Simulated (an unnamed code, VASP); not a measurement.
# SnSe2 in two plane-wave programs, part 2 of 2

Wanted: the spread between two codes on one cell, functional and k mesh. The cell is taken from a series of runs on this material, whose earlier steps may have relaxed, scaled, displaced or heated it; both programs get it as it stands.

VASP 6.6.1 and the unnamed code.

So far. Step 4 (Side by side): The forces differ by 6.8 meV/Å r.m.s., which is 10.2 % of the r.m.s. force of 0.067 eV/Å (both taken over all components). Where the cell holds vacuum, a pressure given here is an average over it and none of the material.

## (5) the unnamed code: single point, PBE, pair 2

Level of this step: the unnamed code beside VASP: Kohn-Sham DFT, plane waves, PBE (unnamed code).

A single point takes one fixed geometry, so differences don't come from the geometry; what else differs is listed under the comparison.

The cell is taken from a series of runs on this material, whose earlier steps may have relaxed, scaled, displaced or heated it; both programs get it as it stands.

Input file input.yaml:

```yaml
crystal:
  lattice:
    - [3.7941949, 0.0, 0.0]
    - [1.89709745, 9.857607511, 0.0]
    - [0.0, 0.0, 30.46]
  atoms:
    - { symbol: Sn, position: [0.8888888889, 0.2222222222, 0.3282994091] }
    - { symbol: Sn, position: [0.2222222222, 0.5555555556, 0.3282994091] }
    - { symbol: Sn, position: [0.5555555556, 0.8888888889, 0.3282994091] }
    - { symbol: Se, position: [0.3601050764, 0.1111111111, 0.384945277] }
    - { symbol: Se, position: [0.7892083657, 0.4444444444, 0.384945277] }
    - { symbol: Se, position: [0.1840203059, 0.7777777778, 0.384945277] }
    - { symbol: Se, position: [0.5287838125, 0.1111111111, 0.2716535412] }
    - { symbol: Se, position: [0.7663471899, 0.4444444444, 0.2716535412] }
    - { symbol: Se, position: [0.0382019164, 0.7777777778, 0.2716535412] }
  periodic: [true, true, false]
kpoints:
  mp_grid: { grid: [10, 10, 1] }
hamiltonian:
  xc: pbe
  pseudopotentials: { kind: paw, paw: { folder: soft_1 } }
scf:
  occupations: { method: gaussian, width: 0.1 }
output:
  forces: true
  stress: true
  eigenvalues: true
```

Started as:

```console
dft run input.yaml --threads 4 --pin off --max-ram 16384MiB --backend cpu --events-out ev --progress --plain --runs-dir out
```

Numbers of over 12 decimals in the logs are rounded to 6 here.

Output:

```text
[...]
Crystal: 9 atoms, lattice volume = 1139.255 Å³
Basis set: ecut = 420 eV, 22335 PW (Γ), exchange–correlation on 54×144×432 points (8 copies of the dense FFT grid, shifted against one another)
Bands: 83, of which v1, the nominal top of the filled ones, is band 69 counted from 1 (68 counted from 0)
Symmetry: 2 space group operations
[...]
k-point 1: bands = [... 65 lower, -6.1412, -6.0493, -5.8168, -5.5630, -4.9857, -4.8047, -4.4960, -2.8396, ... 10 higher]
  k-point 2: bands = [... 65 lower, -6.2070, -6.0301, -5.8218, -5.7689, -5.0596, -4.6325, -4.3421, -2.9066, ... 10 higher]
  k-point 30: bands = [... 65 lower, -6.4713, -6.3991, -6.3255, -6.0475, -5.1677, -4.9500, -4.5451, -3.1017, ... 10 higher]
  ° read free of the cell's end (the report's vacuum.weakly_bound_levels)
[key lines of the parts left out:]
SCF converged after 10 iterations
Free energy (F): -50888.087368 eV
Fermi energy:    -5.394415 eV
P = ½ c Tr σ = 0.7134 N/m
```

The job ended after 98 s (4 threads of Arm Neoverse V1, shared host; peak memory 3 GiB).

## (6) VASP: single point, PBE, pair 2

The same cell, functional, mesh and smearing now go to VASP, with its own data sets.

Input file INCAR:

```
SYSTEM = SnSe2
PREC = Accurate
ENCUT = 400
EDIFF = 1E-06
NELM = 120
ISMEAR = 0
SIGMA = 0.1
LREAL = .FALSE.
ALGO = Normal
GGA = PE
NBANDS = 48
LORBIT = 11
LWAVE = .FALSE.
LCHARG = .FALSE.
ISIF = 2
LDIPOL = .TRUE.
IDIPOL = 3
DIPOL = 0.5 0.5 0.328
LVHAR = .TRUE.
LASPH = .TRUE.
GGA_COMPAT = .FALSE.
EFERMI = MIDGAP
NELMDL = -8
KPAR = 2
```

Input file POSCAR:

```
SnSe2
1.0
    3.7941949000      0.0000000000      0.0000000000
    1.8970974500      9.8576075110      0.0000000000
    0.0000000000      0.0000000000     30.4600000000
Sn Se
3 6
Direct
    0.8888888889      0.2222222222      0.3282994091
    0.2222222222      0.5555555556      0.3282994091
    0.5555555556      0.8888888889      0.3282994091
    0.3601050764      0.1111111111      0.3849452770
    0.7892083657      0.4444444444      0.3849452770
    0.1840203058      0.7777777778      0.3849452770
    0.5287838125      0.1111111111      0.2716535412
    0.7663471899      0.4444444444      0.2716535412
    0.0382019163      0.7777777778      0.2716535412
```

Input file KPOINTS:

```
Automatic mesh
0
Gamma
10 10 1
0 0 0
```

Potentials, in the order of the species: Sn_d and Se (PBE family, release 64).

Started as:

```console
mpirun -np 2 vasp_std
```

Output:

```text
[... set-up lines as in an earlier step ...]
 entering main loop
       N       E                     dE             d eps       ncg     rms          rms(c)
DAV:   1     0.593307170678E+03    0.59331E+03   -0.26963E+04  3624   0.100E+03
DAV:   2     0.528945514864E+02   -0.54041E+03   -0.53092E+03  4112   0.248E+02
DAV:   3    -0.303498970409E+02   -0.83244E+02   -0.82409E+02  3656   0.113E+02
DAV:   4    -0.342300981805E+02   -0.38802E+01   -0.38588E+01  3656   0.289E+01
[...]
DAV:  24    -0.332315331296E+02   -0.23201E-05   -0.50689E-08  2208   0.920E-04    0.164E-04
DAV:  25    -0.332315347059E+02   -0.15764E-05   -0.34616E-08  2184   0.814E-04    0.183E-04
DAV:  26    -0.332315352188E+02   -0.51283E-06   -0.60210E-09  2176   0.645E-04
   1 F= -.33231535E+02 E0= -.33231043E+02  d E =-.983817E-03
```

Hardware: 2 MPI ranks of Intel Xeon Platinum 8375C at 2.90GHz (Ice Lake), shared host.

From OUTCAR (step 6):

```text
  Total        2.1071179      1.2468312      0.0009071      0.0000000      0.0000000      0.4839998
  in kB        2.9633186      1.7534653      0.0012757      0.0000000      0.0000000      0.6806671
  external PRESSURE =       1.5726866 kB  Pullay stress =       0.0000000 kB

 POSITION                                       TOTAL-FORCE (eV/Angst)
 -----------------------------------------------------------------------------------
      3.79419      2.19058     10.00000         0.000000      0.514598      0.000000
      1.89710      5.47645     10.00000        -0.000000     -0.002598      0.000000
      3.79419      8.76232     10.00000        -0.000000      0.321065      0.000000
      1.57710      1.09529     11.72543         0.294710     -0.198577      0.052122
      3.83756      4.38116     11.72543         0.025685     -0.047656     -0.000286
      2.17373      7.66703     11.72543        -0.180054     -0.170299     -0.026426
      2.21710      1.09529      8.27457        -0.294710     -0.198577     -0.052122
      3.75083      4.38116      8.27457        -0.025685     -0.047656      0.000286
      1.62047      7.66703      8.27457         0.180054     -0.170299      0.026426
 -----------------------------------------------------------------------------------
    total drift:                                0.000018      0.000230     -0.000090

  FREE ENERGIE OF THE ION-ELECTRON SYSTEM (eV)
  ---------------------------------------------------
  free  energy   TOTEN  =       -33.2315352188 eV

  energy  without entropy=      -33.2305514021  energy(sigma->0) =      -33.23104331

[... 2 parts as in an earlier step ...]

[... 1 further part left out ...]
[key lines of the parts left out:]
E-fermi :  -3.3262
```

The run ends at a pressure of 0.16 GPa, with forces up to 0.51 eV/Å.

## (7) Differences

What differs besides the data sets and the points named for the pairs above, as far as they apply: the data sets hold 138 valence electrons in the unnamed code (on its PAW soft_1 files) and 78 in VASP. Total energies have different zeros and are not compared.

The two programs side by side:

```csv
quantity,unnamed code,VASP,difference
gap on the k mesh (eV),0.222,0.221,+0.001
```

Forces (eV/Å; atoms numbered as in POSCAR):

```csv
atom,"unnamed code x, y, z","VASP x, y, z"
Sn1,"0.000, 0.515, 0.000","0.000, 0.515, 0.000"
Sn2,"0.000, -0.004, 0.000","0.000, -0.003, 0.000"
Sn3,"0.000, 0.322, 0.000","0.000, 0.321, 0.000"
Se4,"0.294, -0.199, 0.038","0.295, -0.199, 0.052"
Se5,"0.025, -0.048, -0.015","0.026, -0.048, 0.000"
Se6,"-0.180, -0.170, -0.040","-0.180, -0.170, -0.026"
Se7,"-0.294, -0.199, -0.038","-0.295, -0.199, -0.052"
Se8,"-0.025, -0.048, 0.015","-0.026, -0.048, 0.000"
Se9,"0.180, -0.170, 0.040","0.180, -0.170, 0.026"
```

The forces differ by 6.7 meV/Å r.m.s., which is 4.0 % of the r.m.s. force of 0.167 eV/Å (both taken over all components). A gap on the mesh is an upper bound, since the band edges may lie between its points. Where the cell holds vacuum, a pressure given here is an average over it and none of the material.

## (8) Results

```
r.m.s. force difference (single point, PBE, pair 1) : 6.8 meV/Å
r.m.s. force difference (single point, PBE, pair 2) : 6.7 meV/Å
```

The r.m.s. force difference is 6.8 meV/Å (single point, PBE, pair 1), within the 12 meV/Å picked in this series as the mark of a large difference. The data sets hold unlike numbers of valence electrons (138 in the unnamed code and 78 in VASP), so part of the differences may come from the potentials. How closely two codes agree says nothing of how well the functional describes the real material.

[Lines on the potential files, build, host, timing and source positions are cut from VASP's logs without a mark.]

[Logs are printed without paths, hosts, clocks, repeated set-up lines and the standing remarks that a program may print on its own settings, such as how far it seeks lower states.]

[Hosts, paths, dates, database ids (printed as entryN), source tags and the programs' standing remarks are cut or masked in the printed files.]

[VASP runs that did not converge can be left out without a line of their own.]
